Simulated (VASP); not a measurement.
```
Ge
1.0
    0.00000     2.59802     2.59802
    2.59802     0.00000     2.59802
    2.59802     2.59802     0.00000
Ge
2
Direct
  0.00000   0.00000   0.00000
  0.25000   0.25000   0.25000
```

All values below come from LDA (Ceperley-Alder, Perdew-Zunger), VASP's LDA PAW potentials (set 64) (plane waves; VASP). Numerical set-up: 500 eV cut-off, 9×9×9 Γ-centred mesh, Gaussian smearing of 0.050 eV, potentials Ge_d.

Energy and stress use the plane-wave basis of the starting cell.

Question: The ions, cell shape and volume at an external pressure of 45.0 GPa are relaxed. Which structure does the run end with?

Answer: 
```
Ge
1.0
    0.00000     2.54019     2.54019
    2.54019     0.00000     2.54019
    2.54019     2.54019     0.00000
Ge
2
Cartesian
  0.00000   0.00000   0.00000
  1.27009   1.27009   1.27009
```
Space group Fd-3m (227), at a tolerance of 0.03 Å.

Question: How do energy and volume change from the first to the last step?

Answer: The energy (σ→0) changes by +265.1 meV/atom and the volume by -6.5 %, in 10 ionic steps.

The compound is Ge in the diamond structure. This run relaxes it under an external pressure of 45 GPa, from a cell already compressed to about 30 GPa, so the changes aren't counted from zero pressure. Real germanium leaves the diamond structure for denser metallic phases well below 45 GPa; here the diamond structure is held by symmetry. Symmetry was kept, so distortions that lower it aren't found.
